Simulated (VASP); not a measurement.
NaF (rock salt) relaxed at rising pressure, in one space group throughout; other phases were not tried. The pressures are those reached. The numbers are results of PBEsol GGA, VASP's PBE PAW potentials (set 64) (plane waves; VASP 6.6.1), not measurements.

```csv
P (GPa),V (Å³/atom),k-mesh
-0.23,12.407,10×10×10
5.06,11.365,10×10×10
9.77,10.735,10×10×10
20.08,9.797,11×11×11
30.08,9.179,11×11×11
```

A change of mesh leaves a small step in the series.

Problem. Fit an equation of state and predict the volume at 45.04 GPa.

Solution. Least squares on the third-order Birch-Murnaghan form, P = (3B0/2)(y⁷ − y⁵)[1 + (3/4)(B′ − 4)(y² − 1)] with y = (V0/V)^(1/3), gives V0 = 12.350 Å³/atom, B0 = 50 GPa and B′ = 4.7, and so 8.519 Å³/atom. The run gave 8.517 Å³/atom, -0.0 % from the fit.

Pressures at which the relaxation failed are left out.

The compound is NaF in the rock salt structure.
